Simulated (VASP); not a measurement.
# HfBe2 (Fm-3m) in VASP: further runs

The runs below take HfBe2 through single point, with PBEsol.

Program: VASP 6.6.1. These are calculated values, not measurements. Logs are shortened: lines on timing, memory, paths and dates and some standing lists are left out, and cuts for length are marked.

**1. The structure**

It takes space group Fm-3m (No. 225, cubic). The conventional cell has a = 5.757 Å, b = 5.757 Å, c = 5.757 Å, α = 90.00°, β = 90.00°, γ = 90.00°. Hf (site symmetry m-3m) is surrounded by 8 Be at 2.49 Å. Around Be (site symmetry -43m) lie 4 Hf at 2.49 Å.

The cell was built by a generator and needn't be a form met in nature.

**2. Single point, PBEsol**

Contents of INCAR:

```
SYSTEM = HfBe2
PREC = Accurate
ENCUT = 520
EDIFF = 1E-6
ISMEAR = -1
SIGMA = 0.05
LREAL = .False.
LASPH = .True.
NELM = 60
ALGO = Normal
ISIF = 2
LWAVE = .False.
LCHARG = .True.
GGA = PS
LELF = .True.
LVHAR = .True.
NBANDS = 14
```

Contents of KPOINTS:

```
Automatic mesh
0
Gamma
  6 6 6
  0 0 0
```

Contents of POSCAR:

```
HfBe2
1.0
    0.0000000000      2.8786401434      2.8786401434
    2.8786401434      0.0000000000      2.8786401434
    2.8786401434      2.8786401434      0.0000000000
Hf Be
1 2
Direct
    0.0000000000      0.0000000000      0.0000000000
    0.2500000000      0.2500000000      0.2500000000
    0.7500000000      0.7500000000      0.7500000000
```

Potentials or basis: VASP PAW PBE potentials, release 64 (Hf_pv, Be).

The run is started by

```sh
$ cat potpaw_PBE.64/Hf_pv/POTCAR potpaw_PBE.64/Be/POTCAR > POTCAR
$ mpirun -np 1 vasp_std > vasp.out
```

OUTCAR:

```text
SYSTEM = HfBe2
   PREC = Accurate
   ENCUT = 520
   EDIFF = 1E-6
   ISMEAR = -1
   LREAL = .False.
   LASPH = .True.
   NELM = 60
   ISIF = 2
   GGA = PS

 ion  position               nearest neighbor table
   1  0.000  0.000  0.000-   3 2.49   3 2.49   3 2.49   2 2.49   3 2.49   2 2.49   2 2.49   2 2.49

   2  0.250  0.250  0.250-   1 2.49   1 2.49   1 2.49   1 2.49
   3  0.750  0.750  0.750-   1 2.49   1 2.49   1 2.49   1 2.49

  LATTYP: Found a face centered cubic cell.
 ALAT       =     5.7572802868

  Lattice vectors:

 A1 = (   0.0000000000,   2.8786401434,   2.8786401434)
 A2 = (   2.8786401434,   0.0000000000,   2.8786401434)
 A3 = (   2.8786401434,   2.8786401434,   0.0000000000)

Analysis of symmetry for initial positions (statically):
=====================================================================
 Subroutine PRICEL returns:
 Original cell was already a primitive cell.

 Routine SETGRP: Setting up the symmetry group for a
 face centered cubic supercell.

 Subroutine GETGRP returns: Found 48 space group operations
 (whereof 48 operations were pure point group operations)
 out of a pool of 48 trial point group operations.

The static configuration has the point symmetry O_h .

Analysis of symmetry for dynamics (positions and initial velocities):
=====================================================================
 Subroutine PRICEL returns:
 Original cell was already a primitive cell.

 Routine SETGRP: Setting up the symmetry group for a
 face centered cubic supercell.

 Subroutine GETGRP returns: Found 48 space group operations
 (whereof 48 operations were pure point group operations)
 out of a pool of 48 trial point group operations.

The dynamic configuration has the point symmetry O_h .

 Subroutine INISYM returns: Found 48 space group operations
 (whereof 48 operations are pure point group operations),
 and found     1 'primitive' translations

----------------------------------------------------------------------------------------

                                     Primitive cell

  volume of cell :      47.7081

  direct lattice vectors                    reciprocal lattice vectors
     0.000000000  2.878640143  2.878640143    -0.173693124  0.173693124  0.173693124
     2.878640143  0.000000000  2.878640143     0.173693124 -0.173693124  0.173693124
     2.878640143  2.878640143  0.000000000     0.173693124  0.173693124 -0.173693124

  length of vectors
[... 84 lines left out ...]
   TEBEG  =    0.0;   TEEND  =   0.0 temperature during run
   PSTRESS=    0.0 pullay stress
   NELECT =      14.0000    total number of electrons
   NUPDOWN=      -1.0000    fix difference up-down
   EMIN   =  10.00;   EMAX   =-10.00  energy-range for DOS
   EFERMI =   0.00;   METHOD = LEGACY
   ISMEAR =    -1;   SIGMA  =   0.05  broadening in eV -4-tet -1-fermi 0-gaus
   EFERMI_NEDOS =   21; number of points for ismear=-14 and -15
   IALGO  =     38    algorithm
   IMIX   =      4    mixing-type and parameters
     AMIX     =   0.40;   BMIX     =  1.00
     AMIX_MAG =   1.60;   BMIX_MAG =  1.00
  volume/ion in A,a.u.               =      15.90       107.32
  Fermi-wavevector in a.u.,A,eV,Ry     =   1.087895  2.055823 16.102693  1.183515
  Thomas-Fermi vector in A             =   2.224064
   LORBIT       =      0    0 simple, 1 ext, 2 COOP (PROOUT), +10 PAW based schemes
   GGA     = PS    functional components
   LHFCALC =     F    Hartree Fock is set to
   AEXX    =    0.0000 exact exchange contribution
   IVDW    =     0    specifies the selected vdW correction
   LEPSILON=     F    determine dielectric tensor
   LRPA    =     F    only Hartree local field effects (RPA)
 non-spin polarized calculation
  energy-cutoff  :      520.00
  volume of cell :       47.71
 maximum number of plane-waves:      1303
   NGX = 15   NGY = 15   NGZ = 15

 number of electron      14.0000002 magnetization

 Free energy of the ion-electron system (eV)
  ---------------------------------------------------
  ext. energy  EPLUGINS =         0.00000000
  ---------------------------------------------------
  free energy    TOTEN  =       -15.69539360 eV

  energy without entropy =      -15.68273491  energy(sigma->0) =      -15.68906425

 E-fermi :   3.0519     XC(G=0): -10.0710

 val. band max:        2.9614290740   @ k =  -0.3333   0.3333   0.0000
 cond. band min:       3.1871374243   @ k =   0.5000   0.3333   0.0000
 fundamental gap:      0.2257083502
 Fermi energy:         3.0519244718

 k-point     1 :       0.0000    0.0000    0.0000
  band No.  band energies     occupation
      1     -27.0216      2.00000
      2     -27.0216      2.00000
      3     -27.0216      2.00000
      4      -4.0854      2.00000
      5       1.5999      2.00000
      6       1.5999      2.00000
      7       1.5999      2.00000
      8       5.3096      0.00000
      9       5.3096      0.00000
     10       8.4915      0.00000
     11       9.8354      0.00000
     12       9.8354      0.00000
     13       9.8354      0.00000
     14      12.3023      0.00000
[... 241 lines left out ...]
      1     -27.0774      2.00000
      2     -27.0600      2.00000
      3     -27.0515      2.00000
      4       0.0216      2.00000
      5       0.7285      2.00000
      6       0.7670      2.00000
      7       1.7663      2.00000
      8       4.1980      0.00000
      9       5.0408      0.00000
     10       5.3397      0.00000
     11       6.1687      0.00000
     12       7.6647      0.00000
     13      12.0375      0.00000
     14      13.2092      0.00000

------------------------ aborting loop because EDIFF is reached ----------------------------------------

  FORCE on cell =-STRESS in cart. coord.  units (eV):
  Direction    XX          YY          ZZ          XY          YZ          ZX
  --------------------------------------------------------------------------------------
  -------------------------------------------------------------------------------------
  Total        0.0608073      0.0608073      0.0608073      0.0000000      0.0000000     -0.0000000
  in kB        2.0420858      2.0420858      2.0420858      0.0000000      0.0000000     -0.0000000
  external PRESSURE =       2.0420858 kB  Pullay stress =       0.0000000 kB

 VOLUME and BASIS-vectors are now :
 -----------------------------------------------------------------------------
  energy-cutoff  :      520.00
  volume of cell :       47.71
      direct lattice vectors                 reciprocal lattice vectors
     0.000000000  2.878640143  2.878640143    -0.173693124  0.173693124  0.173693124
     2.878640143  0.000000000  2.878640143     0.173693124 -0.173693124  0.173693124
     2.878640143  2.878640143  0.000000000     0.173693124  0.173693124 -0.173693124

 POSITION                                       TOTAL-FORCE (eV/Angst)
 -----------------------------------------------------------------------------------
      0.00000      0.00000      0.00000        -0.000000     -0.000000     -0.000000
      1.43932      1.43932      1.43932        -0.000000     -0.000000     -0.000000
      4.31796      4.31796      4.31796         0.000000      0.000000      0.000000
 -----------------------------------------------------------------------------------
    total drift:                                0.000000     -0.000000     -0.000000

  FREE ENERGIE OF THE ION-ELECTRON SYSTEM (eV)
  ---------------------------------------------------
  free  energy   TOTEN  =       -15.6953935982 eV

  energy  without entropy=      -15.6827349108  energy(sigma->0) =      -15.68906425
```

stdout:

```text
POSCAR found type information on POSCAR HfBe
 POSCAR found :  2 types and       3 ions
 scaLAPACK will be used
 -----------------------------------------------------------------------------
|                                                                             |
|                                                                             |
|     You enforced a specific xc type in the INCAR file but a different       |
|     I HOPE YOU KNOW WHAT YOU ARE DOING!                                     |
|                                                                             |
 -----------------------------------------------------------------------------

 LDA part: xc-table for (Slater+PW92), standard interpolation
 POSCAR, INCAR and KPOINTS ok, starting setup
 FFT: planning ... GRIDC
 FFT: planning ... GRID_SOFT
 FFT: planning ... GRID
 WAVECAR not read
 entering main loop
```

It took 26 s on 1 thread of Intel Xeon 6975P-C, shared host; peak memory 0.17 GiB.

What came out:

```yaml
Free_energy: -15.6954 eV
Pressure: 0.2 GPa
Band_gap_on_the_k_mesh: none (metal or under the smearing width)
```

Caveat: the PAW data sets were made with another functional, which shifts forces and pressure a little.

**3. Single point, PBEsol**

This run uses another cell than the first one, of 15.74 Å³/atom, 0.990 times its volume.

Contents of INCAR:

```
PREC = Accurate ; ENCUT = 520
EDIFF = 1E-7 ; ISMEAR = -1
SIGMA = 0.05 ; LREAL = False
LASPH = True ; NELM = 80
ALGO = Normal ; ISIF = 2
LWAVE = False ; LCHARG = False
GGA = PS ; NBANDS = 14
```

Contents of KPOINTS:

```
regular mesh
0
Gamma
  6 6 6
```

Contents of POSCAR:

```
HfBe2
1.0
    0.0000000000      2.8690125125      2.8690125125
    2.8690125125      0.0000000000      2.8690125125
    2.8690125125      2.8690125125      0.0000000000
Hf Be
1 2
Direct
    0.0000000000      0.0000000000      0.0000000000
    0.2500000000      0.2500000000      0.2500000000
    0.7500000000      0.7500000000      0.7500000000
```

Potentials or basis: VASP PAW PBE potentials, release 64 (Hf_pv, Be).

The run is started by

```sh
$ cat potpaw_PBE.64/Hf_pv/POTCAR potpaw_PBE.64/Be/POTCAR > POTCAR
$ mpirun -np 1 vasp_std > vasp.out
```

OUTCAR:

```text
PREC = Accurate
   ENCUT = 520
   EDIFF = 1E-7
   ISMEAR = -1
   LREAL = False
   LASPH = True
   NELM = 80
   ISIF = 2
   GGA = PS

 ion  position               nearest neighbor table
   1  0.000  0.000  0.000-   2 2.48   3 2.48   3 2.48   3 2.48   3 2.48   2 2.48   2 2.48   2 2.48

   2  0.250  0.250  0.250-   1 2.48   1 2.48   1 2.48   1 2.48
   3  0.750  0.750  0.750-   1 2.48   1 2.48   1 2.48   1 2.48

  LATTYP: Found a face centered cubic cell.
 ALAT       =     5.7380250250

  Lattice vectors:

 A1 = (   0.0000000000,   2.8690125125,   2.8690125125)
 A2 = (   2.8690125125,   0.0000000000,   2.8690125125)
 A3 = (   2.8690125125,   2.8690125125,   0.0000000000)

Analysis of symmetry for initial positions (statically):
=====================================================================
 Subroutine PRICEL returns:
 Original cell was already a primitive cell.

 Routine SETGRP: Setting up the symmetry group for a
 face centered cubic supercell.

 Subroutine GETGRP returns: Found 48 space group operations
 (whereof 48 operations were pure point group operations)
[... 170 lines left out ...]
      5       1.6367      2.00000
      6       1.6367      2.00000
      7       1.6367      2.00000
      8       5.3812      0.00000
      9       5.3812      0.00000
     10       8.6247      0.00000
     11       9.9283      0.00000
     12       9.9283      0.00000
     13       9.9283      0.00000
     14      12.4500      0.00000
[... 241 lines left out ...]
      1     -26.9949      2.00000
      2     -26.9767      2.00000
      3     -26.9678      2.00000
      4       0.0560      2.00000
      5       0.7816      2.00000
      6       0.8327      2.00000
      7       1.8181      2.00000
      8       4.2674      0.00000
      9       5.1164      0.00000
     10       5.4183      0.00000
     11       6.2592      0.00000
     12       7.7735      0.00000
     13      12.1535      0.00000
     14      13.3482      0.00000

------------------------ aborting loop because EDIFF is reached ----------------------------------------

  FORCE on cell =-STRESS in cart. coord.  units (eV):
  Direction    XX          YY          ZZ          XY          YZ          ZX
  --------------------------------------------------------------------------------------
  -------------------------------------------------------------------------------------
  Total        0.3056895      0.3056895      0.3056895     -0.0000000     -0.0000000      0.0000000
  in kB       10.3696432     10.3696432     10.3696432     -0.0000000     -0.0000000      0.0000000
  external PRESSURE =      10.3696432 kB  Pullay stress =       0.0000000 kB

 VOLUME and BASIS-vectors are now :
 -----------------------------------------------------------------------------
  energy-cutoff  :      520.00
  volume of cell :       47.23
      direct lattice vectors                 reciprocal lattice vectors
     0.000000000  2.869012512  2.869012512    -0.174275991  0.174275991  0.174275991
     2.869012512  0.000000000  2.869012512     0.174275991 -0.174275991  0.174275991
     2.869012512  2.869012512  0.000000000     0.174275991  0.174275991 -0.174275991

 POSITION                                       TOTAL-FORCE (eV/Angst)
 -----------------------------------------------------------------------------------
      0.00000      0.00000      0.00000        -0.000000     -0.000000      0.000000
      1.43451      1.43451      1.43451         0.000000      0.000000      0.000000
      4.30352      4.30352      4.30352        -0.000000     -0.000000     -0.000000
 -----------------------------------------------------------------------------------
    total drift:                                0.000000     -0.000000     -0.000000

  FREE ENERGIE OF THE ION-ELECTRON SYSTEM (eV)
  ---------------------------------------------------
  free  energy   TOTEN  =       -15.6935052562 eV

  energy  without entropy=      -15.6803268767  energy(sigma->0) =      -15.68691607
```

It took 27 s on 1 thread of Intel Xeon 6975P-C, shared host; peak memory 0.17 GiB.

What came out:

* Free energy: -15.6935 eV
* Pressure: 1.0 GPa
* Band gap on the k mesh: none (metal or under the smearing width)

Levels at points of the mesh, in eV from the Fermi level:
```csv
k point,band 5,band 6,band 7,band 8,band 9,band 10
"(0.00, 0.00, 0.00)",-1.48,-1.48,-1.48,2.27,2.27,5.51
"(0.50, 0.00, 0.00)",-3.04,-0.80,-0.80,1.94,3.02,3.02
"(0.50, 0.50, 0.00)",-2.29,-2.20,0.63,0.63,2.28,2.28
```

Caveat: the PAW data sets were made with another functional, which shifts forces and pressure a little. The run has no spin-orbit coupling, so splittings on Hf are missing.

**4. Single point, PBEsol**

This run uses another cell than the first one, of 16.06 Å³/atom, 1.010 times its volume.

Contents of INCAR:

```
SYSTEM = HfBe2
  PREC = Accurate
  ENCUT = 520
  EDIFF = 1E-7
  ISMEAR = -1
  SIGMA = 0.05
  LREAL = .FALSE.
  LASPH = .TRUE.
  NELM = 100
  ALGO = Normal
  ISIF = 2
  LWAVE = .FALSE.
  LCHARG = .FALSE.
  GGA = PS
  NBANDS = 14
```

Contents of KPOINTS:

```
regular mesh
0
G
  6 6 6
  0 0 0
```

Contents of POSCAR:

```
HfBe2
1.0
    0.0000000000      2.8882038022      2.8882038022
    2.8882038022      0.0000000000      2.8882038022
    2.8882038022      2.8882038022      0.0000000000
Hf Be
1 2
Direct
    0.0000000000      0.0000000000      0.0000000000
    0.2500000000      0.2500000000      0.2500000000
    0.7500000000      0.7500000000      0.7500000000
```

The run is started by

```sh
$ cat potpaw_PBE.64/Hf_pv/POTCAR potpaw_PBE.64/Be/POTCAR > POTCAR
$ mpirun -np 1 vasp_std > vasp.out
```

Wall time 27 s (1 thread of Intel Xeon 6975P-C, shared host); peak memory 0.17 GiB.

The run converged. Its results:

| Property | Result |
| --- | --- |
| Free energy | -15.6949 eV |
| Pressure | -0.6 GPa |
| Band gap on the k mesh | none (metal or under the smearing width) |

Levels at points of the mesh, in eV from the Fermi level:
```
           k point  band 5  band 6  band 7  band 8  band 9  band 10
(0.00, 0.00, 0.00)   -1.43   -1.43   -1.43    2.25    2.25     5.37
(0.50, 0.00, 0.00)   -3.02   -0.76   -0.76    1.89    2.97     2.97
(0.50, 0.50, 0.00)   -2.26   -2.22    0.62    0.62    2.25     2.25
```

Caveat: the PAW data sets were made with another functional, which shifts forces and pressure a little.

[end of part 1 of 2]
